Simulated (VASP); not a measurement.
VASP runs on BaO (rock salt) share one base input (PBE GGA, plane waves, VASP's PBE PAW potentials (set 64)) and change the settings named in each case.

**KPOINTS**
```
Automatic mesh
0
Gamma
7 7 7
0 0 0
```

File POSCAR:
```
BaO
1
    0.0000000000     2.8254000000     2.8254000000
    2.8254000000     0.0000000000     2.8254000000
    2.8254000000     2.8254000000     0.0000000000
Ba O
1 1
Direct
  0.0000000000   0.0000000000   0.0000000000
  0.5000000000   0.5000000000   0.5000000000
```

INCAR:
```
ALGO  =  Normal
EDIFF  =  1E-6
ENCUT  =  520
GGA  =  PE
ISIF  =  2
ISMEAR  =  0
LASPH  =  .True.
LCHARG  =  .False.
LMAXMIX  =  4
LREAL  =  .False.
LWAVE  =  .False.
NELM  =  100
PREC  =  Accurate
SIGMA  =  0.05
SYSTEM  =  BaO
```

POTCAR, in this order: Ba_sv O (PBE.64 set). Program: vasp_std.

| change | E(σ→0) (eV/atom) | pressure (GPa) | irreducible k-points |
|---|---|---|---|
| base run | -5.9033 | -1.26 | 20 |
| KPOINTS 2×2×2 Monkhorst-Pack mesh | [?] | [?] | [?] |
| KPOINTS 4×4×4 Monkhorst-Pack mesh | -5.9039 | -1.27 | 10 |
| KPOINTS 5×5×5 Monkhorst-Pack mesh | -5.9031 | -1.26 | 10 |
| KPOINTS 6×6×6 Monkhorst-Pack mesh | -5.9033 | -1.26 | 28 |

Task: What belongs in the gaps?

Result: 
- KPOINTS 2×2×2 Monkhorst-Pack mesh, E(σ→0) (eV/atom): -5.9653
- KPOINTS 2×2×2 Monkhorst-Pack mesh, pressure (GPa): -2.20
- KPOINTS 2×2×2 Monkhorst-Pack mesh, irreducible k-points: 2

Unless said otherwise, spin-orbit coupling is left out, though it shifts the bands of the heavy elements here.

The compound is BaO in the rock salt structure. The cell was not relaxed at this level.
